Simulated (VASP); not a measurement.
Level of theory: LDA (Ceperley-Alder, Perdew-Zunger), VASP's LDA PAW potentials (set 64) (plane waves; VASP 6.6.1). For the first row: Numerical set-up: 400 eV cut-off, 11×11×11 Γ-centred mesh, tetrahedra with Blöchl corrections, potentials Cu Se.

| system | energy (eV/atom) |
|---|---|
| Cu$_{2}$Se (space group Fm-3m) | -4.5009 |
| Cu (fcc) | -4.7108 |
| Se (trig) | -4.1591 |

The references are the elements' solids at the same level; no temperature or zero-point terms are added. The Cu$_{2}$Se cell is the ideal antifluorite structure, an ordered model of the high-temperature cubic phase, not the low-temperature ground state.

### Question
What is the formation energy per atom of this cubic Cu2Se at this level?

### Answer
The references average (2×(-4.7108) + 1×(-4.1591))/3 = -4.5269 eV, so the formation energy is -4.5009 − (-4.5269) = 0.026 eV/atom. The positive sign belongs to this idealised structure at the LDA level: real Cu2Se is stable against its elements, with a negative measured formation enthalpy.
